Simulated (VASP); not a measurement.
Here is the system:

```xyz
6
Lattice="4.9090 0.0000 0.0000 -2.4545 4.2513 0.0000 0.0000 0.0000 3.9650" Properties=species:S:1:pos:R:3 pbc="T T T"
Ni     0.0000     2.8342     0.0000
Ni     2.4545     1.4171     0.0000
Ni     2.4545     0.0000     1.9825
Ni     1.2272     2.1257     1.9825
Ni    -1.2272     2.1257     1.9825
Gd     0.0000     0.0000     0.0000
```
Starting moments (μB, in the order of the record's atoms Ni Ni Ni Ni Ni Gd): 2.0 2.0 2.0 2.0 2.0 7.0.

The numbers are results of PBEsol GGA, VASP's PBE PAW potentials (set 64) (plane waves; VASP 6.6.1), not measurements. Settings: 300 eV cut-off, 5×5×6 Γ-centred mesh, Fermi-Dirac smearing of 0.10 eV, potentials Ni Gd.

Question: Give the spin-up energies of bands 28 to 41 at the high-symmetry points, in eV from the Fermi level.

Answer: 
```json
[
 {"band": "28", "Γ": "-1.06", "M": "-1.37", "K": "-1.18", "A": "-1.09", "L": "-1.63", "H": "-1.36"},
 {"band": "29", "Γ": "-1.06", "M": "-0.90", "K": "-1.18", "A": "-1.09", "L": "-1.34", "H": "-1.03"},
 {"band": "30", "Γ": "-0.76", "M": "-0.82", "K": "-0.89", "A": "-0.71", "L": "-1.05", "H": "-1.03"},
 {"band": "31", "Γ": "-0.76", "M": "-0.80", "K": "-0.89", "A": "-0.61", "L": "-0.69", "H": "-1.02"},
 {"band": "32", "Γ": "-0.68", "M": "-0.79", "K": "-0.80", "A": "-0.61", "L": "-0.68", "H": "-0.74"},
 {"band": "33", "Γ": "-0.51", "M": "-0.74", "K": "-0.69", "A": "-0.26", "L": "-0.64", "H": "-0.56"},
 {"band": "34", "Γ": "-0.51", "M": "-0.66", "K": "-0.69", "A": "-0.26", "L": "-0.63", "H": "-0.53"},
 {"band": "35", "Γ": "0.26", "M": "-0.63", "K": "-0.54", "A": "-0.23", "L": "-0.34", "H": "-0.53"},
 {"band": "36", "Γ": "0.26", "M": "-0.60", "K": "-0.42", "A": "0.01", "L": "-0.30", "H": "-0.42"},
 {"band": "37", "Γ": "0.33", "M": "-0.45", "K": "-0.42", "A": "0.01", "L": "0.00", "H": "-0.07"},
 {"band": "38", "Γ": "1.35", "M": "0.26", "K": "-0.17", "A": "0.27", "L": "0.14", "H": "-0.07"},
 {"band": "39", "Γ": "1.45", "M": "0.30", "K": "0.26", "A": "0.27", "L": "0.27", "H": "0.66"},
 {"band": "40", "Γ": "1.45", "M": "1.77", "K": "1.72", "A": "0.33", "L": "0.47", "H": "0.66"},
 {"band": "41", "Γ": "1.58", "M": "2.02", "K": "2.79", "A": "0.92", "L": "1.99", "H": "0.87"}
]
```

Question: Give the spin-down energies of bands 28 to 41 at the high-symmetry points, in eV from the Fermi level.

Answer: 
```
band      Γ      M      K      A      L      H
----  -----  -----  -----  -----  -----  -----
28    -0.03  -0.83  -0.78  -0.51  -0.56  -0.72
29    -0.03  -0.82  -0.61  -0.03  -0.54  -0.66
30    -0.01  -0.65  -0.61  -0.03  -0.32  -0.34
31     0.50  -0.03  -0.35  -0.01  -0.07  -0.34
32     0.84   0.45  -0.04   0.34  -0.03   0.50
33     1.06   1.20   1.24   0.34   0.35   0.50
34     1.06   1.26   1.24   0.90   1.13   0.75
35     1.29   1.26   1.28   1.22   1.20   1.19
36     1.29   1.28   1.28   1.25   1.26   1.28
37     1.29   1.31   1.29   1.25   1.30   1.28
38     1.52   1.32   1.31   1.29   1.30   1.34
39     1.52   1.33   1.34   1.31   1.34   1.34
40     2.02   1.82   2.19   1.31   1.35   1.35
41     2.13   2.29   3.20   1.32   2.17   1.64
```

It has no gap at this level: it comes out as a metal or semimetal.

The structure comes from a measured GdNi5 entry of the Crystallography Open Database, whose conditions weren't checked. The cell was not relaxed at this level.
